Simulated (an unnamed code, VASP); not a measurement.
# SbAsPtSe2 in two plane-wave programs

Aim: how closely do two programs agree when they are given the same cell, functional and k mesh? Of the first pair: The structure shown is the start of the unnamed-code relaxation below; VASP solves that cell, so the two are compared at the walk's first step.

Program: the unnamed code. Level of theory: plane waves, with VASP 6.6.1 beside it; PBE with D3(BJ). Results are calculated unless marked as measured.

### Step 1. The starting structure

The cell holds 5 atoms: 1 Pt, 2 Se, 1 As and 1 Sb. Its edges and angles: a = 3.805 Å, b = 3.805 Å, c = 41.900 Å, α = 90.0°, β = 90.0°, γ = 120.0°. Vacuum lies along c.

### Step 2. The unnamed code: relaxation, PBE with D3(BJ)

The unnamed code runs on its PAW soft_1 files.

The two programs are compared at the cell with which this relaxation starts, whose forces are those of its first step.

Contents of input.yaml:

```yaml
crystal:
  lattice:
    - [3.805, 0.0, 0.0]
    - [-1.9025, 3.2952266614, 0.0]
    - [0.0, 0.0, 41.9]
  atoms:
    - { symbol: Pt, position: [0.0, 0.0, 0.4436754177] }
    - { symbol: Se, position: [0.3333333333, 0.6666666667, 0.4749403342] }
    - { symbol: Se, position: [0.6666666667, 0.3333333333, 0.4124105012] }
    - { symbol: As, position: [0.0, 0.0, 0.5875894988] }
    - { symbol: Sb, position: [0.6666666667, 0.3333333333, 0.5513126492] }
  periodic: [true, true, false]
kpoints:
  mp_grid: { grid: [6, 6, 1] }
hamiltonian:
  xc: pbe
  dispersion: d3bj
  pseudopotentials: { kind: paw, paw: { folder: soft_1 } }
scf:
  occupations: { method: fermi_dirac, width: 0.02 }
relax:
  f_tol: 0.01
  max_steps: 100
  cell: {}
```

Started as:

```console
> dft run input.yaml --threads 4 --pin off --max-ram 17510MiB --backend cpu --events-out ev --progress --plain --runs-dir out
```

Numbers of over 12 decimals in the logs are rounded to 6 here.

Output:

```text
Engine: dft, aarch64-unknown-linux-gnu
Pseudopotentials: kind: paw
Pseudopotential: Pt, paw, valence charge 18, recommended cutoff 420 eV (normal), soft_1/Pt.paw
Pseudopotential: Se, paw, valence charge 16, recommended cutoff 420 eV (normal), soft_1/Se.paw
Pseudopotential: As, paw, valence charge 15, recommended cutoff 420 eV (normal), soft_1/As.paw
Pseudopotential: Sb, paw, valence charge 15, recommended cutoff 420 eV (normal), soft_1/Sb.paw
Functional definition: PBE
  parameter kappa = 0.804
  parameter beta = 0.066725
  exchange = pbe_x(kappa = kappa, mu = beta*pi^2/3)
  correlation = pbe_c(beta = beta)
Crystal: 5 atoms, lattice volume = 525.356 Å³
Basis set: ecut = 420 eV, 10269 PW (Γ), exchange–correlation on 54×54×576 points (8 copies of the dense FFT grid, shifted against one another)
Bands: 48, of which v1, the nominal top of the filled ones, is band 40 counted from 1 (39 counted from 0)
Symmetry: 6 space group operations
Space group: P3m1 (ITA 156), of the structure as read, at distance tolerance 8.1e-5 Å
k-points: 7 of 36 (time reversal used)
Non-local potential: Pt, projectors of the file, l = 0: 3, l = 1: 2, l = 2: 2, l = 3: 1
Non-local potential: Se, projectors of the file, l = 0: 2, l = 1: 2, l = 2: 3, l = 3: 1
Non-local potential: As, projectors of the file, l = 0: 2, l = 1: 2, l = 2: 3, l = 3: 1
Non-local potential: Sb, projectors of the file, l = 0: 2, l = 1: 2, l = 2: 2, l = 3: 1
PAW form: soft (Blöchl's): semilocal exchange-correlation on the pseudo side does not see the compensation charge
PAW one-centre angular grid: Pt, 590 points (default); XC on 64 Gauss nodes
PAW one-centre angular grid: Se, 590 points (default); XC on 64 Gauss nodes
PAW one-centre angular grid: As, 590 points (default); XC on 64 Gauss nodes
PAW one-centre angular grid: Sb, 590 points (default); XC on 64 Gauss nodes
Initial wavefunctions: pseudopotential atomic-orbital guess
Functional: x = pbe(κ = 0.804, μ = 0.219515), c = pbe(β = 0.066725)
SCF iter   1: F=—  HF=-34807.189928 eV  |F-HF|=—  |Δ(HF+E_count)|=         —  Δρ=2.94e-2  dr2=5.70e0  ethr=3.10e-3  ⟨swp⟩=14.6  Hψ=1889  notcnv=0
preconditioner: auto → Resta (q_TF=auto, 1.994 Å⁻¹)  ε∞=2.1  [insulator: Δε(μ)=1.044 eV  Ē_g=8.646 eV  σ=0.020 eV  W_gap=1.00  n_scr=68 (ndim 8)  ℏωp=9.2 eV  f_vac=0.736  D(μ)=0.00/eV (n_scr^D=0)  ε∞_Penn≈2.1  vacuum switching on, ρ_ref=5.4e-3 e/Å³]
SCF iter   2: F=—  HF=-34807.588114 eV  |F-HF|=—  |Δ(HF+E_count)|=   3.98e-1  Δρ=2.39e-2  dr2=3.88e1  ethr=3.10e-3  ⟨swp⟩=4.7  Hψ=912  notcnv=0  defer=9  recentre
preconditioner: auto → LDOS  [metal: Δε(μ)=0.027 eV  Ē_g=9.234 eV  σ=0.020 eV  W_gap=0.32  n_scr=68 (ndim 8)  ℏωp=9.2 eV  f_vac=0.737  D(μ)=7.97/eV (n_scr^D=22)  β→1.0]
SCF iter   3: F=—  HF=-34806.471729 eV  |F-HF|=—  |Δ(HF+E_count)|=    1.12e0  Δρ=1.52e-2  dr2=1.40e0  ethr=3.10e-3  ⟨swp⟩=4.0  Hψ=847  notcnv=0  defer=15
SCF iter   4: F=—  HF=-34806.330907 eV  |F-HF|=—  |Δ(HF+E_count)|=   1.41e-1  Δρ=3.67e-3  dr2=7.47e-1  ethr=1.75e-3  ⟨swp⟩=3.6  Hψ=584  notcnv=0  defer=18
SCF iter   5: F=—  HF=-34806.270203 eV  |F-HF|=—  |Δ(HF+E_count)|=   6.07e-2  Δρ=1.18e-3  dr2=3.21e-2  ethr=9.34e-4  ⟨swp⟩=3.6  Hψ=493  notcnv=0  defer=18
SCF iter   6: F=—  HF=-34806.268521 eV  |F-HF|=—  |Δ(HF+E_count)|=   1.68e-3  Δρ=5.06e-4  dr2=1.46e-2  ethr=4.01e-5  ⟨swp⟩=3.9  Hψ=571  notcnv=0  defer=19
SCF iter   7: F=—  HF=-34806.268665 eV  |F-HF|=—  |Δ(HF+E_count)|=   1.44e-4  Δρ=3.60e-4  dr2=8.84e-3  ethr=1.82e-5  ⟨swp⟩=2.6  Hψ=458  notcnv=0  defer=20
SCF iter   8: F=—  HF=-34806.268480 eV  |F-HF|=—  |Δ(HF+E_count)|=   1.85e-4  Δρ=1.59e-4  dr2=1.06e-3  ethr=1.10e-5  ⟨swp⟩=2.9  Hψ=454  notcnv=0  defer=20
SCF iter   9: F=—  HF=-34806.268369 eV  |F-HF|=—  |Δ(HF+E_count)|=   1.11e-4  Δρ=4.64e-5  dr2=2.63e-4  ethr=1.33e-6  ⟨swp⟩=2.7  Hψ=458  notcnv=0  defer=19
SCF iter  10: F=—  HF=-34806.268339 eV  |F-HF|=—  |Δ(HF+E_count)|=   2.93e-5  Δρ=1.59e-5  dr2=3.17e-6  ethr=3.29e-7  ⟨swp⟩=2.6  Hψ=429  notcnv=0  defer=19
SCF iter  11: F=—  HF=-34806.268483 eV  |F-HF|=—  |Δ(HF+E_count)|=   1.44e-4  Δρ=5.31e-6  dr2=1.37e-7  ethr=3.96e-9  ⟨swp⟩=3.1  Hψ=548  notcnv=0  defer=19
SCF iter  12: F=-34806.268484 eV  HF=-34806.268484 eV  |F-HF|=9.47e-9  |Δ(HF+E_count)|=   4.83e-7  Δρ=1.56e-6  dr2=1.11e-8  ethr=1.25e-10  ⟨swp⟩=7.0  Hψ=1469  notcnv=0
SCF 1 converged in 12 iterations: F = -34806.268484 eV  dr2 = 1.11e-8
  greatest PAW one-centre occupation: 1.000 electrons in one spin orbital (limit 2), on the Pt atom at site 0 (counted from 0), in its partial waves of l = 0
relax step   1: F+E_penalty+E_count = -34806.26848369 eV  Δ(F+E_penalty+E_count) = +0.000e0 eV  max|allowed force component| = 3.702e-1 eV/Å  Δτ_max = 0.0000 Å  P = -2.533 N/m  Ω = 525.356 Å³  fix = [c, alpha, beta]  reactions: c +0.000 N/m  (12 SCF iters, dr2 threshold 1.00e-7 eV, accepted)
[...]
relax step   6: F+E_penalty+E_count = -34806.40674822 eV  Δ(F+E_penalty+E_count) = -1.287e-3 eV  max|allowed force component| = 2.428e-2 eV/Å  Δτ_max = 0.0090 Å  P = +0.046 N/m  Ω = 528.414 Å³  energy of the carried Pulay correction = -1.295e-4 eV  fix = [c, alpha, beta]  reactions: c +0.000 N/m  (7 SCF iters, dr2 threshold 2.13e-7 eV, accepted)
[...]
relax step   7: F+E_penalty+E_count = -34806.40679098 eV  Δ(F+E_penalty+E_count) = -4.275e-5 eV  max|allowed force component| = 1.822e-2 eV/Å  Δτ_max = 0.0051 Å  P = -0.026 N/m  Ω = 528.390 Å³  energy of the carried Pulay correction = -1.285e-4 eV  fix = [c, alpha, beta]  reactions: c -0.000 N/m  (7 SCF iters, dr2 threshold 3.68e-8 eV, accepted)
[...]
relax step   8: F+E_penalty+E_count = -34806.40680824 eV  Δ(F+E_penalty+E_count) = -1.727e-5 eV  max|allowed force component| = 4.185e-4 eV/Å  Δτ_max = 0.0010 Å  P = -0.001 N/m  Ω = 528.361 Å³  energy of the carried Pulay correction = -1.273e-4 eV  fix = [c, alpha, beta]  reactions: c -0.000 N/m  (6 SCF iters, dr2 threshold 2.07e-8 eV, accepted)
[...]
relax step   9: F+E_penalty+E_count = -34806.40693780 eV  Δ(F+E_penalty+E_count) = -1.296e-4 eV  max|allowed force component| = 4.443e-4 eV/Å  Δτ_max = 0.0000 Å  P = +0.000 N/m  Ω = 528.361 Å³  fix = [c, alpha, beta]  reactions: c +0.000 N/m  stress off target by 6.18e-6 N/m on what of the cell is left free  SCF on the basis re-selected at this cell (its energy is not comparable with the rows above)  (10 SCF iters)
basis re-selected at this cell: Δ(F+E_penalty+E_count) = -1.296e-4 eV, ΔP = +0.001 N/m vs the last step (what re-selecting the basis moved, of the pressure what is left beyond the Pulay correction that the steps carried, after the strain that the cell walked since its last selection, with what the two solves' SCF thresholds leave and, on support functions, any second-order correction that the steps lacked; it is no m [...]
SCF converged after 10 iterations
Free energy (F): -34806.406938 eV
Harris-Foulkes:  -34806.406938 eV  (|F-HF|=4.19e-8)
Internal energy: -34806.406830 eV  (E = F + TS)
E sigma→0 (E₀):  -34806.406884 eV
Entropy (-TS):   -0.000107 eV (-0.021 meV/atom)
Fermi energy:    -4.490852 eV
--- Per-component energies (eV) ---
  E_band       = -2693.988757
  E_kinetic    = 1076.229594
  E_local      = -368284.763480  (includes V_loc(G=0)·N_el)
  E_nonlocal   = -507.414233
  E_hartree    = 183400.940132
  E_xc         = -571.350720
  E_vxc        = -616.008939  (∫ρ·V_xc dr)
  E_paw        = -20301.307943  (= ΣΔE_a)
  E_vpaw       = -1163.913469  (= ΣTr[D̂ρ^β])
  E_aug_tail   = 0.000498  (compensation charges beyond the density's cutoff)
  E_ewald      = 170383.072312
  E_disp       = -1.812991  (pairwise vdW)
  E_smearing   = -0.000107  (= −TS)
  E_closure    = -0.000000  (closes the sum)
  Σ components = -34806.406938   (vs F -34806.406938, Δ=0.00e0)
--- Forces (eV/Å), atoms counted from 1 ---
  atom   1  Pt     0.00000000    -0.00000000    -0.00004605
  atom   2  Se    -0.00000000    -0.00000000    -0.00027875
  atom   3  Se     0.00000000     0.00000000     0.00012429
  atom   4  As     0.00000000     0.00000000    -0.00024428
  atom   5  Sb     0.00000000     0.00000000     0.00044418
  max |Σ_I F_I| component: 6.20e-7 eV/Å
--- 2D stress c σ (N/m, compression-positive) ---
        0.000006      -0.000000       0.000000
        0.000000       0.000006       0.000000
        0.000000       0.000000       0.000000
  P = ½ c Tr σ = 0.0000 N/m
--- Relaxed structure (8 steps of the walk, 8 accepted, 1 SCFs on fresh bases) ---
  F+E_penalty+E_count = -34806.40693780 eV   max|allowed force component| = 4.443e-4 eV/Å   (the final SCF, on the basis selected at the relaxed cell)
  cell:  # Å, volume = 528.3609 Å³
    - [3.815865, 8.041706390534098e-19, 0]
    - [-1.907932, 3.304636, 0]
    - [0, 0, 41.9]
  atoms:
    - { symbol: Pt, position: [-2.3684757860264058e-17, -1.4802973661453345e-17, 0.452678] }
    - { symbol: Se, position: [0.333333, 0.666667, 0.482558] }
    - { symbol: Se, position: [0.666667, 0.333333, 0.421944] }
    - { symbol: As, position: [-2.3684757860264058e-17, -1.4802973661453345e-17, 0.574186] }
    - { symbol: Sb, position: [0.666667, 0.333333, 0.538562] }
```

Run time: 33 s. Hardware: 4 threads of Arm Neoverse V2, shared host; peak memory 0.99 GiB.

Reading the cycles: dr2 is the Hartree energy of the density residual (eV), the measure of convergence; HF is the Harris–Foulkes estimate of the energy, which meets the free energy F at convergence.

### Step 3. VASP: single point, PBE with D3(BJ), start cell, pair 1

The same cell, functional, mesh and smearing now go to VASP, with its own data sets.

Lines of VASP's logs that name or quote its potential files are left out.

Contents of INCAR:

```
SYSTEM = SbAsPtSe2
PREC = Accurate
ENCUT = 400
EDIFF = 1E-06
NELM = 120
ISMEAR = -1
SIGMA = 0.02
LREAL = .FALSE.
ALGO = Normal
GGA = PE
IVDW = 12
NBANDS = 22
LASPH = .TRUE.
LORBIT = 11
LWAVE = .FALSE.
LCHARG = .FALSE.
ISIF = 2
LDIPOL = .TRUE.
IDIPOL = 3
DIPOL = 0.5 0.5 0.494
LVHAR = .TRUE.
GGA_COMPAT = .FALSE.
EFERMI = MIDGAP
NELMDL = -8
KPAR = 2
```

Contents of POSCAR:

```
SbAsPtSe2
1.0
    3.8050000000      0.0000000000      0.0000000000
   -1.9025000000      3.2952270000      0.0000000000
    0.0000000000      0.0000000000     41.9000000000
Pt Se As Sb
1 2 1 1
Direct
    0.0000000000      0.0000000000      0.4436754177
    0.3333333333      0.6666666667      0.4749403341
    0.6666666667      0.3333333333      0.4124105012
    0.0000000000      0.0000000000      0.5875894988
    0.6666666667      0.3333333333      0.5513126492
```

Contents of KPOINTS:

```
Automatic mesh
0
Gamma
6 6 1
0 0 0
```

The projector-augmented-wave data sets are Pt, Se, As and Sb (PBE family, release 64).

Started as:

```console
> mpirun -np 2 vasp_std
```

Output:

```text
[banner, memory and clock lines left out]
running    2 mpi-ranks, on    1 nodes
 distrk:  each k-point on    1 cores,    2 groups
 distr:  one band on    1 cores,    1 groups

 POSCAR found type information on POSCAR PtSeAsSb
 POSCAR found :  4 types and       5 ions
 LDA part: xc-table for (Slater+PW92), standard interpolation
 POSCAR, INCAR and KPOINTS ok, starting setup
 FFT: planning ... GRIDC
 FFT: planning ... GRID_SOFT
 FFT: planning ... GRID
 WAVECAR not read
 entering main loop
       N       E                     dE             d eps       ncg     rms          rms(c)
DAV:   1     0.236352973276E+03    0.23635E+03   -0.84351E+03   308   0.833E+02
DAV:   2     0.108033901408E+02   -0.22555E+03   -0.21683E+03   484   0.167E+02
DAV:   3    -0.228530341125E+02   -0.33656E+02   -0.33026E+02   386   0.770E+01
DAV:   4    -0.238904171717E+02   -0.10374E+01   -0.10255E+01   406   0.158E+01
DAV:   5    -0.239140422781E+02   -0.23625E-01   -0.23609E-01   398   0.227E+00
DAV:   6    -0.239147425509E+02   -0.70027E-03   -0.70025E-03   448   0.398E-01
DAV:   7    -0.239147589559E+02   -0.16405E-04   -0.16404E-04   406   0.429E-02
DAV:   8    -0.239147600008E+02   -0.10448E-05   -0.10447E-05   350   0.809E-03    0.116E+01
DAV:   9    -0.232577471408E+02    0.65701E+00   -0.45912E+00   356   0.202E+01    0.751E+00
DAV:  10    -0.230326875658E+02    0.22506E+00   -0.14336E+00   362   0.125E+01    0.318E+00
DAV:  11    -0.229729265886E+02    0.59761E-01   -0.20027E-01   374   0.474E+00    0.100E+00
DAV:  12    -0.229557019701E+02    0.17225E-01   -0.65507E-02   350   0.235E+00    0.369E-01
DAV:  13    -0.229537283801E+02    0.19736E-02   -0.21070E-02   350   0.125E+00    0.177E-01
DAV:  14    -0.229539092893E+02   -0.18091E-03   -0.29453E-03   374   0.298E-01    0.141E-01
[...]
DAV:  21    -0.229540822611E+02   -0.27207E-04   -0.32624E-06   294   0.525E-03    0.203E-03
DAV:  22    -0.229540980994E+02   -0.15838E-04   -0.10332E-06   280   0.447E-03    0.135E-03
DAV:  23    -0.229541093547E+02   -0.11255E-04   -0.28484E-07   266   0.183E-03    0.590E-04
DAV:  24    -0.229541154829E+02   -0.61282E-05   -0.12315E-07   252   0.981E-04    0.302E-04
DAV:  25    -0.229541214182E+02   -0.59353E-05   -0.10242E-07   252   0.691E-04    0.190E-04
DAV:  26    -0.229541229332E+02   -0.15150E-05   -0.38436E-08   232   0.408E-04    0.159E-04
DAV:  27    -0.229541239768E+02   -0.10436E-05   -0.19593E-08   226   0.346E-04    0.123E-04
DAV:  28    -0.229541242751E+02   -0.29835E-06   -0.72625E-09   214   0.174E-04
   1 F= -.24578798E+02 E0= -.24578798E+02  d E =-.239598E-09
```

Parts of OUTCAR (step 3):

```text
ion  position               nearest neighbor table
   1  0.000  0.000  0.444-   2 2.56   2 2.56   3 2.56   3 2.56   2 2.56   3 2.56
   2  0.333  0.667  0.475-   1 2.56   1 2.56   1 2.56
   3  0.667  0.333  0.412-   1 2.56   1 2.56   1 2.56
   4  0.000  0.000  0.588-   5 2.67   5 2.67   5 2.67
   5  0.667  0.333  0.551-   4 2.67   4 2.67   4 2.67

  LATTYP: Found a hexagonal cell.
 ALAT       =     3.8050000000
 C/A-ratio  =    11.0118265440

 Subroutine GETGRP returns: Found  6 space group operations
 (whereof  6 operations were pure point group operations)

The static configuration has the point symmetry C_3v.

 Found      7 irreducible k-points:

   k-points           NKPTS =      7   k-points in BZ     NKDIM =      7   number of bands    NBANDS=     22

   dimension x,y,z NGX =    28 NGY =   28 NGZ =  280
   dimension x,y,z NGXF=    56 NGYF=   56 NGZF=  560

   ENCUT  =  400.0 eV  29.40 Ry    5.42 a.u.   6.20  6.20 68.33*2*pi/ulx,y,z

   NELECT =      32.0000    total number of electrons

 k-points in reciprocal lattice and weights: Automatic mesh
   0.00000000  0.00000000  0.00000000       0.028
   0.16666667 -0.00000000  0.00000000       0.167
   0.33333333 -0.00000000  0.00000000       0.167
   0.50000000 -0.00000000  0.00000000       0.083
   0.16666667  0.16666667  0.00000000       0.167
   0.33333333  0.16666667  0.00000000       0.333
   0.33333333  0.33333333  0.00000000       0.056

 dipolmoment           0.000000      0.000000     -0.003213 electrons x Angstroem

 average (electrostatic) potential at core
       1 -77.3609       2 -61.4706       3 -61.3897       4 -57.0394       5 -95.2205

 E-fermi :  -2.3611

 k-point     1 :       0.0000    0.0000    0.0000
  band No.  band energies     occupation
    ...
     12      -3.4655      2.00000
     13      -3.4655      2.00000
     14      -2.8695      2.00000
     15      -2.8541      2.00000
     16      -2.8541      2.00000
     17      -0.8473      0.00000
     18      -0.6337      0.00000
     19      -0.6337      0.00000
     20       0.4961      0.00000
     21       0.4961      0.00000
    ...

 k-point     2 :       0.1667   -0.0000    0.0000
  band No.  band energies     occupation
    ...
     12      -4.0467      2.00000
     13      -3.5604      2.00000
     14      -3.5597      2.00000
     15      -3.4365      2.00000
     16      -2.7799      2.00000
     17      -1.7366      0.00000
     18      -0.9131      0.00000
     19      -0.6705      0.00000
     20       1.0030      0.00000
     21       1.0236      0.00000
    ...

 k-point     3 :       0.3333   -0.0000    0.0000
  band No.  band energies     occupation
    ...
     12      -4.7096      2.00000
     13      -4.3259      2.00000
     14      -4.2089      2.00000
     15      -4.1787      2.00000
     16      -3.4468      2.00000
     17      -1.9422      0.00000
     18      -1.0455      0.00000
     19      -0.9590      0.00000
     20       0.5261      0.00000
     21       1.2686      0.00000
    ...

 Edisp (eV)   -1.62467

  Total      -1.97566    -1.97566    -1.62907    -0.00000    -0.00000     0.00000
  in kB      -6.02516    -6.02516    -4.96816    -0.00000    -0.00000     0.00000
  external pressure =       -5.67 kB  Pullay stress =        0.00 kB

  energy-cutoff  :      400.00
  volume of cell :      525.36
      direct lattice vectors                 reciprocal lattice vectors
     3.805000000  0.000000000  0.000000000     0.262812089  0.151734615  0.000000000
    -1.902500000  3.295227000  0.000000000     0.000000000  0.303469230  0.000000000
     0.000000000  0.000000000 41.900000000     0.000000000  0.000000000  0.023866348

 POSITION                                       TOTAL-FORCE (eV/Angst)
 -----------------------------------------------------------------------------------
      0.00000      0.00000     18.59000         0.000000     -0.000000      0.169716
     -0.00000      2.19682     19.90000         0.000000     -0.000000     -0.368426
      1.90250      1.09841     17.28000         0.000000     -0.000000      0.357478
      0.00000      0.00000     24.62000        -0.000000      0.000000      0.045609
      1.90250      1.09841     23.10000         0.000000     -0.000000     -0.204377
 -----------------------------------------------------------------------------------
    total drift:                               -0.000000     -0.000001     -0.000451

  FREE ENERGIE OF THE ION-ELECTRON SYSTEM (eV)
  ---------------------------------------------------
  free  energy   TOTEN  =       -24.5787979116 eV

  energy  without entropy=      -24.5787979114  energy(sigma->0) =      -24.57879791

 vacuum level on the upper side and lower side of the slab         2.340         2.386

 total charge
# of ion       s       p       d       tot
------------------------------------------
    1        0.652   0.637   7.964   9.253
    2        1.481   2.219   0.053   3.753
    3        1.478   2.221   0.050   3.750
    4        1.294   1.399   0.032   2.724
    5        1.213   1.154   0.040   2.406
--------------------------------------------------
tot          6.118   7.630   8.138  21.886

[... 3 further parts left out ...]
```

(Continued in part 2 of 2.)

[Lines on the potential files, build, host, timing and source positions are cut from VASP's logs without a mark.]

[Logs are printed without paths, hosts, clocks, repeated set-up lines and the standing remarks that a program may print on its own settings, such as how far it seeks lower states.]

[Hosts, paths, dates, database ids (printed as entryN), source tags and the programs' standing remarks are cut or masked in the printed files.]

[VASP runs that did not converge can be left out without a line of their own.]
